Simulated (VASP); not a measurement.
Fe (bcc) relaxed at rising pressure, in one space group throughout; other phases were not tried. The pressures are those reached. Method: PBE GGA, VASP's PBE PAW potentials (set 64) (plane waves; VASP 6.6.1).

```csv
P (GPa),V (Å³/atom),k-mesh
0.01,11.327,18×18×18
4.91,11.081,18×18×18
9.74,10.839,18×18×18
19.79,10.433,18×18×18
30.05,10.069,19×19×19
```

A change of mesh leaves a small step in the series.

Problem. Fit an equation of state and predict the volume at 44.97 GPa.

Solution. Least squares on the third-order Birch-Murnaghan form, P = (3B0/2)(y⁷ − y⁵)[1 + (3/4)(B′ − 4)(y² − 1)] with y = (V0/V)^(1/3), gives V0 = 11.330 Å³/atom, B0 = 206 GPa and B′ = 3.6, and so 9.627 Å³/atom. The run gave 9.656 Å³/atom, +0.3 % from the fit.

Pressures at which the relaxation failed are left out.

The runs started ferromagnetic; other spin orders were not tried. Real iron turns hcp within this pressure range, so the volumes at the higher pressures are those of metastable bcc iron.
